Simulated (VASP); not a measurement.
Computed with PBE GGA, VASP's PBE PAW potentials (set 64) (plane waves; VASP).

Input for VASP

**INCAR**
```
NSW = 60
ENCUT = 400
LREAL = .FALSE.   # projection in real space or not
ALGO = Normal
LWAVE = .FALSE.
LMAXMIX = 4
ISMEAR = 0   # Gaussian
LCHARG = .FALSE.
GGA = PE   # PBE
EDIFFG = -0.02
LASPH = .TRUE.   # aspherical one-centre terms
PREC = Accurate
SIGMA = 0.05   # width (eV)
EDIFF = 1E-6   # SCF stop (eV)
ISIF = 3
NELM = 100
SYSTEM = Cd4Te4
IBRION = 2
```

**POSCAR**
```
Cd4Te4
1.0
  6.6045357152   0.0000000000   0.0000000000
  0.0000000000   6.6045357152   0.0000000000
  0.0000000000   0.0000000000   6.6045357152
Cd Te
4 4
Direct
  0.0000000000   0.0000000000   0.0000000000
  0.5000000000   0.5000000000   0.0000000000
  0.5000000000   0.0000000000   0.5000000000
  0.0000000000   0.5000000000   0.5000000000
  0.2500000000   0.2500000000   0.2500000000
  0.7500000000   0.7500000000   0.2500000000
  0.7500000000   0.2500000000   0.7500000000
  0.2500000000   0.7500000000   0.7500000000
```

File KPOINTS:
```
Automatic mesh
0
Gamma
3 3 3
0 0 0
```

POTCAR, in this order: Cd Te (PBE.64 set). Program: vasp_std.

Question: What will the output report for the number of irreducible k-points (NKPTS), largest plane-wave count, number of space-group operations, FFT grid (NGX, NGY, NGZ)?

Answer: 
```
Item                                          Result
--------------------------------------  ------------
number of irreducible k-points (NKPTS)             4
largest plane-wave count                        5238
number of space-group operations                  24
FFT grid (NGX, NGY, NGZ)                48 × 48 × 48
```

The cell is a supercell.
